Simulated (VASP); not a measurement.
Here is a VASP 6.6.1 calculation.

File INCAR:

```
PREC = Accurate
ENCUT = 520
EDIFF = 1E-7
ISMEAR = 0
SIGMA = 0.1
LREAL = False
LASPH = True
NELM = 100
ALGO = Normal
ISIF = 2
LWAVE = False
LCHARG = False
LDIPOL = True
IDIPOL = 3
DIPOL = 0.5 0.5 0.500
GGA = PE
IVDW = 12
NBANDS = 18
```

KPOINTS

```
regular mesh
0
Gamma
  6 6 1
```

POSCAR

```
PtSeS
1.0
    3.3844905600      0.0000000000      0.0000000000
   -1.6922452800      2.9310548038      0.0000000000
    0.0000000000      0.0000000000     32.0000000000
Pt S Se
1 1 1
Direct
    0.0000000000      0.0000000000      0.5000000000
    0.3333333333      0.6666666667      0.5448530172
    0.6666666667      0.3333333333      0.4551469828
```

Potentials or basis: VASP PAW PBE potentials, release 64 (Pt, S, Se).

Launch:

```sh
$ cat potpaw_PBE.64/Pt/POTCAR potpaw_PBE.64/S/POTCAR potpaw_PBE.64/Se/POTCAR > POTCAR
$ mpirun -np 1 vasp_std > vasp.out
```

**Question.** Estimate the band gap on the k mesh.

**Answer.** 1.32 eV, indirect (least direct gap 1.49 eV).

**Question.** Predict the largest force.

**Answer.** 1.551 eV/Å.

**Question.** Predict the dispersion energy per atom.

**Answer.** -0.322 eV.

Forces on the atoms (eV/Å):
```
Pt   0.000  0.000  1.551
S    0.000  0.000 -0.797
Se   0.000  0.000 -0.754
```

Caveat: spin-orbit coupling is left out, which moves the levels of the heavy elements. A hybrid or GW would open this gap; PBE tends to underestimate it.

Timing: the PBE+D3(BJ) single point behind this (3 atoms in its input) needed 1.7 min on one MPI rank of Intel Xeon Platinum 8488C (Sapphire Rapids). The host was shared, so the time is rough.
